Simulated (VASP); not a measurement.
# BaRuO3 (Pm-3m) in VASP: relaxation of cell and atoms with r2SCAN

Aim: the relaxation of cell and atoms of BaRuO3 with r2SCAN.

All numbers are computed with VASP 6.6.1; they aren't measurements. Logs are shortened: lines on timing, memory, paths and dates and some standing lists are left out, and cuts for length are marked.

## Step 1: The cell of the first run

The structure is cubic, space group Pm-3m (No. 221). The conventional cell has a = 4.023 Å, b = 4.023 Å, c = 4.023 Å, α = 90.00°, β = 90.00°, γ = 90.00°. Ba (site symmetry m-3m) has 12 O at 2.84 Å and 8 Ru at 3.48 Å within 3.7 Å. Within 2.7 Å of Ru (site symmetry m-3m) lie 6 O at 2.01 Å. Within 2.7 Å of O (site symmetry 4/mmm) lie 2 Ru at 2.01 Å.

## Step 2: Relaxation of cell and atoms, r2SCAN, collinear spin, ferromagnetic start

POSCAR

```
BaRuO3
1.0
    4.0226631982      0.0000000000      0.0000000000
    0.0000000000      4.0226631982      0.0000000000
    0.0000000000      0.0000000000      4.0226631982
Ba Ru O
1 1 3
Direct
    0.0000000000      0.0000000000      0.0000000000
    0.5000000000      0.5000000000      0.5000000000
    0.0000000000      0.5000000000      0.5000000000
    0.5000000000      0.0000000000      0.5000000000
    0.5000000000      0.5000000000      0.0000000000
```

INCAR.step1

```
SYSTEM = BaRuO3
PREC = Accurate
ENCUT = 660
ISMEAR = 0
SIGMA = 0.1
LREAL = .False.
LASPH = .True.
NELM = 200
ISPIN = 2
MAGMOM = 0 1.46 0.2 0.2 0.2
LMAXMIX = 4
GGA = PE
ALGO = Normal
EDIFF = 1E-5
LWAVE = .True.
LCHARG = .False.
GGA_COMPAT = .False.
IBRION = 2
ISIF = 3
EDIFFG = -0.005
NELMIN = 4
NSW = 100
KPAR = 4
```

INCAR.step2

```
SYSTEM = BaRuO3
PREC = Accurate
ENCUT = 660
EDIFF = 1E-7
ISMEAR = 0
SIGMA = 0.1
LREAL = .False.
LASPH = .True.
NELM = 200
ALGO = Normal
ISIF = 3
LWAVE = .False.
LCHARG = .False.
ISPIN = 2
MAGMOM = 0 1.46 0.2 0.2 0.2
LORBIT = 11
LMAXMIX = 4
METAGGA = R2SCAN
LMIXTAU = .True.
IBRION = 2
NSW = 100
EDIFFG = -0.01
ISTART = 1
GGA_COMPAT = .False.
NELMIN = 4
KPAR = 4
```

KPOINTS

```
Automatic mesh
0
Gamma
  10 10 10
  0 0 0
```

Potentials or basis: VASP PAW PBE potentials, release 64 (Ba_sv, Ru_pv, O).

Launch:

```sh
> cat potpaw_PBE.64/Ba_sv/POTCAR potpaw_PBE.64/Ru_pv/POTCAR potpaw_PBE.64/O/POTCAR > POTCAR
> cp INCAR.step1 INCAR
> mpirun -np 4 vasp_std > vasp.out
> cp INCAR.step2 INCAR
> mpirun -np 4 vasp_std > vasp.out
```

OUTCAR:

```text
SYSTEM = BaRuO3
   PREC = Accurate
   ENCUT = 660
   EDIFF = 1E-7
   ISMEAR = 0
   LREAL = .False.
   LASPH = .True.
   NELM = 200
   ISIF = 3
   ISPIN = 2
   LORBIT = 11
   METAGGA = R2SCAN
   IBRION = 2
   NSW = 100
   EDIFFG = -0.01
   ISTART = 1
   NELMIN = 4

 ion  position               nearest neighbor table
   1  0.000  0.000  0.000-   3 2.84   4 2.84   5 2.84   3 2.84   4 2.84   3 2.84   5 2.84   3 2.84
                             4 2.84   5 2.84   4 2.84   5 2.84   2 3.48   2 3.48   2 3.48   2 3.48
   2  0.500  0.500  0.500-   3 2.01   4 2.01   5 2.01   5 2.01   4 2.01   3 2.01   1 3.48   1 3.48
                             1 3.48   1 3.48   1 3.48   1 3.48   1 3.48   1 3.48
   3  0.000  0.500  0.500-   2 2.01   2 2.01   1 2.84   1 2.84   1 2.84   1 2.84
   4  0.500  0.000  0.500-   2 2.01   2 2.01   1 2.84   1 2.84   1 2.84   1 2.84
   5  0.500  0.500  0.000-   2 2.01   2 2.01   1 2.84   1 2.84   1 2.84   1 2.84

  LATTYP: Found a simple cubic cell.
 ALAT       =     4.0226631982

  Lattice vectors:

 A1 = (   4.0226631982,   0.0000000000,   0.0000000000)
 A2 = (   0.0000000000,   4.0226631982,   0.0000000000)
 A3 = (   0.0000000000,   0.0000000000,   4.0226631982)

Analysis of symmetry for initial positions (statically):
=====================================================================
 Subroutine PRICEL returns:
 Original cell was already a primitive cell.

 Routine SETGRP: Setting up the symmetry group for a
 simple cubic supercell.

 Subroutine GETGRP returns: Found 48 space group operations
 (whereof 48 operations were pure point group operations)
 out of a pool of 48 trial point group operations.

The static configuration has the point symmetry O_h .

Analysis of symmetry for dynamics (positions and initial velocities):
=====================================================================
 Subroutine PRICEL returns:
 Original cell was already a primitive cell.

 Routine SETGRP: Setting up the symmetry group for a
 simple cubic supercell.

 Subroutine GETGRP returns: Found 48 space group operations
 (whereof 48 operations were pure point group operations)
 out of a pool of 48 trial point group operations.

The dynamic configuration has the point symmetry O_h .

Analysis of structural, dynamic, and magnetic symmetry:
=====================================================================
 Subroutine PRICEL returns:
 Original cell was already a primitive cell.

 Routine SETGRP: Setting up the symmetry group for a
 simple cubic supercell.

 Subroutine GETGRP returns: Found 48 space group operations
 (whereof 48 operations were pure point group operations)
 out of a pool of 48 trial point group operations.

The overall configuration has the point symmetry O_h .

 Subroutine INISYM returns: Found 48 space group operations
 (whereof 48 operations are pure point group operations),
 and found     1 'primitive' translations

----------------------------------------------------------------------------------------

                                     Primitive cell

  volume of cell :      65.0940

  direct lattice vectors                    reciprocal lattice vectors
     4.022663198  0.000000000  0.000000000     0.248591530  0.000000000  0.000000000
     0.000000000  4.022663198  0.000000000     0.000000000  0.248591530  0.000000000
     0.000000000  0.000000000  4.022663198     0.000000000  0.000000000  0.248591530

  length of vectors
     4.022663198  4.022663198  4.022663198     0.248591530  0.248591530  0.248591530

  position of ions in fractional coordinates (direct lattice)
     0.000000000  0.000000000  0.000000000
     0.500000000  0.500000000  0.500000000
     0.000000000  0.500000000  0.500000000
     0.500000000  0.000000000  0.500000000
     0.500000000  0.500000000  0.000000000

  ion indices of the primitive-cell ions
   primitive index   ion index
                 1           1
                 2           2
                 3           3
                 4           4
                 5           5

----------------------------------------------------------------------------------------

 KPOINTS: Automatic mesh

Automatic generation of k-mesh.
 Grid dimensions read from file:
 generate k-points for:   10   10   10

 Generating k-lattice:

  Cartesian coordinates                     Fractional coordinates (reciprocal lattice)
     0.024859153  0.000000000  0.000000000     0.100000000  0.000000000  0.000000000
     0.000000000  0.024859153  0.000000000     0.000000000  0.100000000  0.000000000
     0.000000000  0.000000000  0.024859153     0.000000000  0.000000000  0.100000000

  Length of vectors
     0.024859153  0.024859153  0.024859153

  Shift w.r.t. Gamma in fractional coordinates (k-lattice)
     0.000000000  0.000000000  0.000000000

 Subroutine IBZKPT returns following result:
 ===========================================

 Found     56 irreducible k-points:

 Following reciprocal coordinates:
            Coordinates               Weight
  0.000000  0.000000  0.000000      1.000000
  0.100000  0.000000  0.000000      6.000000
  0.200000  0.000000  0.000000      6.000000
  0.300000  0.000000  0.000000      6.000000
  0.400000  0.000000  0.000000      6.000000
  0.500000  0.000000  0.000000      3.000000
[... 16 lines left out ...]
  0.200000  0.100000  0.100000     24.000000
  0.300000  0.100000  0.100000     24.000000
 [... further k-points ...]
   k-points           NKPTS =     56   k-points in BZ     NKDIM =     56   number of bands    NBANDS=     26
   number of dos      NEDOS =    301   number of ions     NIONS =      5
   total plane-waves  NPLWV =  46656
   dimension x,y,z NGX =    36 NGY =   36 NGZ =   36
   dimension x,y,z NGXF=    72 NGYF=   72 NGZF=   72
   ions per type =               1   1   3
   NGX,Y,Z   is equivalent  to a cutoff of  14.88, 14.88, 14.88 a.u.
   NGXF,Y,Z  is equivalent  to a cutoff of  29.76, 29.76, 29.76 a.u.
 SYSTEM =  BaRuO3
   PREC   = accura    normal or accurate (medium, high low for compatibility)
   ISTART =      1    job   : 0-new  1-cont  2-samecut
   ICHARG =      0    charge: 1-file 2-atom 10-const
   ISPIN  =      2    spin polarized calculation?
   LNONCOLLINEAR =      F non collinear calculations
   LSORBIT =      F    spin-orbit coupling
   LASPH  =      T    aspherical Exc in radial PAW
   ENCUT  =  660.0 eV  48.51 Ry    6.96 a.u.   8.43  8.43  8.43*2*pi/ulx,y,z
   NELM   =    200;   NELMIN=  4; NELMDL=  0     # of ELM steps
   EDIFF  = 0.1E-06   stopping-criterion for ELM
   LREAL  =      F    real-space projection
   EDIFFG = -.1E-01   stopping-criterion for IOM
   NSW    =    100    number of steps for IOM
   IBRION =      2    ionic relax: 0-MD 1-quasi-New 2-CG
   NFREE  =      1    steps in history (QN), initial steepest desc. (CG)
   ISIF   =      3    stress and relaxation
   ISYM   =      2    0-nonsym 1-usesym 2-fastsym
   POTIM  = 0.5000    time-step for ionic-motion
   TEBEG  =    0.0;   TEEND  =   0.0 temperature during run
   PSTRESS=    0.0 pullay stress
   NELECT =      42.0000    total number of electrons
   NUPDOWN=      -1.0000    fix difference up-down
   EMIN   =  10.00;   EMAX   =-10.00  energy-range for DOS
   EFERMI =   0.00;   METHOD = LEGACY
   ISMEAR =     0;   SIGMA  =   0.10  broadening in eV -4-tet -1-fermi 0-gaus
   EFERMI_NEDOS =   21; number of points for ismear=-14 and -15
   IALGO  =     38    algorithm
   IMIX   =      4    mixing-type and parameters
     AMIX     =   0.40;   BMIX     =  1.00
     AMIX_MAG =   1.60;   BMIX_MAG =  1.00
  volume/ion in A,a.u.               =      13.02        87.86
  Fermi-wavevector in a.u.,A,eV,Ry     =   1.414635  2.673272 27.227855  2.001191
  Thomas-Fermi vector in A             =   2.536156
   LORBIT       =     11    0 simple, 1 ext, 2 COOP (PROOUT), +10 PAW based schemes
   METAGGA = R2SCAN    functional components
   LHFCALC =     F    Hartree Fock is set to
   AEXX    =    0.0000 exact exchange contribution
   IVDW    =     0    specifies the selected vdW correction
   LEPSILON=     F    determine dielectric tensor
   LRPA    =     F    only Hartree local field effects (RPA)
 conjugate gradient relaxation of ions
 spin polarized calculation
 Gauss-broadening in eV      SIGMA  =   0.10
  energy-cutoff  :      660.00
  volume of cell :       65.09
 maximum number of plane-waves:      2523
 NGX is ok and might be reduce to    36
   NGX = 17   NGY = 17   NGZ = 17

--------------------------------------- Ionic step        1  -------------------------------------------

 number of electron      41.9999996 magnetization       2.2571708

 Free energy of the ion-electron system (eV)
  ---------------------------------------------------
  ext. energy  EPLUGINS =         0.00000000
  ---------------------------------------------------
  free energy    TOTEN  =       -79.77462150 eV

  energy without entropy =      -79.76608414  energy(sigma->0) =      -79.77035282

------------------------ aborting loop because EDIFF is reached ----------------------------------------

  FORCE on cell =-STRESS in cart. coord.  units (eV):
  Direction    XX          YY          ZZ          XY          YZ          ZX
  --------------------------------------------------------------------------------------
  -------------------------------------------------------------------------------------
  Total        0.5790316      0.5790316      0.5790316     -0.0000000      0.0000000     -0.0000000
  in kB       14.2518685     14.2518685     14.2518685     -0.0000000      0.0000000     -0.0000000
  external PRESSURE =      14.2518685 kB  Pullay stress =       0.0000000 kB
[... 63 lines left out ...]
  energy  without entropy=      -79.7653413732  energy(sigma->0) =      -79.76966020

--------------------------------------- Ionic step        3  -------------------------------------------

 number of electron      41.9999994 magnetization       2.2595790

 Free energy of the ion-electron system (eV)
  ---------------------------------------------------
  ext. energy  EPLUGINS =         0.00000000
  ---------------------------------------------------
  free energy    TOTEN  =       -79.77687652 eV

  energy without entropy =      -79.76833189  energy(sigma->0) =      -79.77260421

 E-fermi :   5.6154     XC(G=0): -12.1273

 val. band max:        5.6048038265   @ k =   0.3000   0.3000   0.1000
 cond. band min:       5.6254569854   @ k =   0.3000   0.2000   0.0000
 fundamental gap:      0.0206531589
 Fermi energy:         5.6154014242

 spin component 1

 k-point     1 :       0.0000    0.0000    0.0000
  band No.  band energies     occupation
      1     -40.8564      1.00000
      2     -40.8564      1.00000
      3     -40.8564      1.00000
      4     -21.7847      1.00000
      5     -14.6624      1.00000
      6     -14.1258      1.00000
[... 685 lines left out ...]
     25      10.7138      0.00000
     26      11.0807      0.00000

 [... further k-points ...]

 spin component 2

 k-point     1 :       0.0000    0.0000    0.0000
  band No.  band energies     occupation
      1     -39.1619      1.00000
      2     -39.1619      1.00000
      3     -39.1619      1.00000
      4     -21.7732      1.00000
      5     -14.3219      1.00000
      6     -13.7351      1.00000
[... 719 lines left out ...]
  FREE ENERGIE OF THE ION-ELECTRON SYSTEM (eV)
  ---------------------------------------------------
  free  energy   TOTEN  =       -79.7768765228 eV

  energy  without entropy=      -79.7683318943  energy(sigma->0) =      -79.77260421

 reached required accuracy - stopping structural energy minimisation

 total charge

# of ion       s       p       d       tot
------------------------------------------
    1        2.015   5.661   0.285   7.961
    2        0.313   6.310   5.671  12.294
    3        1.559   3.467   0.000   5.026
    4        1.559   3.467   0.000   5.026
    5        1.559   3.467   0.000   5.026
--------------------------------------------------
tot          7.004  22.374   5.957  35.334

 magnetization (x)

# of ion       s       p       d       tot
------------------------------------------
    1        0.001   0.004  -0.001   0.004
    2       -0.008   0.003   1.603   1.599
    3        0.007   0.172   0.000   0.179
    4        0.007   0.172   0.000   0.179
    5        0.007   0.172   0.000   0.179
--------------------------------------------------
tot          0.013   0.525   1.603   2.141
```

Wall time 5.1 min (4 MPI ranks of Intel Xeon 6975P-C (Granite Rapids), shared host); peak memory 0.43 GiB.

Results:

* Free energy: -79.7769 eV
* Relaxed volume: 13.12 Å³/atom
* Relaxed cell: a = 4.033 Å, b = 4.033 Å, c = 4.033 Å, α = 90.00°, β = 90.00°, γ = 90.00°
* Space group after relaxing (to 0.1 Å): Pm-3m (No. 221)
* Energy gained by relaxing: 0.5 meV/atom
* Ionic steps: 3
* Pressure after relaxing: 0.0 GPa
* Net moment: 2.26 μB per cell
* Site moments: Ba +0.00; Ru +1.60; O +0.18 μB
* Valence electrons inside the program's atomic spheres: Ba 7.96; Ru 12.29; O 5.03

The path:
| step | energy change (eV) | largest force (eV/Å) | pressure (GPa) | volume (Å³) |
| --- | --- | --- | --- | --- |
| 1 | 0.0000 | 0.0000 | 1.43 | 65.09 |
| 2 | 0.0006 | 0.0000 | -1.57 | 66.19 |
| 3 | -0.0023 | 0.0000 | 0.00 | 65.61 |

Final structure:
```cif
data_structure
_symmetry_space_group_name_H-M 'P 1'
_symmetry_Int_Tables_number 1
_cell_length_a 4.0332
_cell_length_b 4.0332
_cell_length_c 4.0332
_cell_angle_alpha 90.000
_cell_angle_beta 90.000
_cell_angle_gamma 90.000
_cell_volume 65.61
loop_
_atom_site_label
_atom_site_type_symbol
_atom_site_fract_x
_atom_site_fract_y
_atom_site_fract_z
_atom_site_occupancy
Ba1 Ba 0.00000 0.00000 0.00000 1
Ru1 Ru 0.50000 0.50000 0.50000 1
O1 O 0.00000 0.50000 0.50000 1
O2 O 0.50000 0.00000 0.50000 1
O3 O 0.50000 0.50000 0.00000 1
```

Caveat: the PAW data sets were made with another functional, which shifts forces and pressure a little; spin-orbit coupling is left out, which moves the levels of the heavy elements.
